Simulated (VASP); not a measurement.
A cell of SrO (rock salt) near equilibrium:

```xyz
2
Lattice="0.0000 2.6024 2.6024 2.6024 0.0000 2.6024 2.6024 2.6024 0.0000" Properties=species:S:1:pos:R:3 pbc="T T T"
Sr     0.0000     0.0000     0.0000
O      2.6024     2.6024     2.6024
```

These are PBE GGA, VASP's PBE PAW potentials (set 64) (plane waves; VASP) values and carry that method's errors.

```
run               ΔE (meV/atom)    σxx    σyy    σzz  largest shear component, with its sign (GPa)  gap (eV)
----------------  -------------  -----  -----  -----  --------------------------------------------  --------
as it is                    0.0  -0.06  -0.06  -0.06                                          0.00      3.28
after one change            0.3  -0.06  -0.06  -0.07                                         -0.54      3.27
```
Stress is in GPa, positive when the cell is compressed; gaps are those on the k-mesh, and 0.00 means metallic.

Q: What was changed between the two runs?
(A) uniaxial strain of -4.0 % along x
(B) shear strain γ_xy = +1.0 %
(C) uniaxial strain of -2.0 % along z
(D) biaxial strain of -1.5 % in the xz plane

A: B, shear strain γ_xy = +1.0 %

The compound is SrO in the rock salt structure.
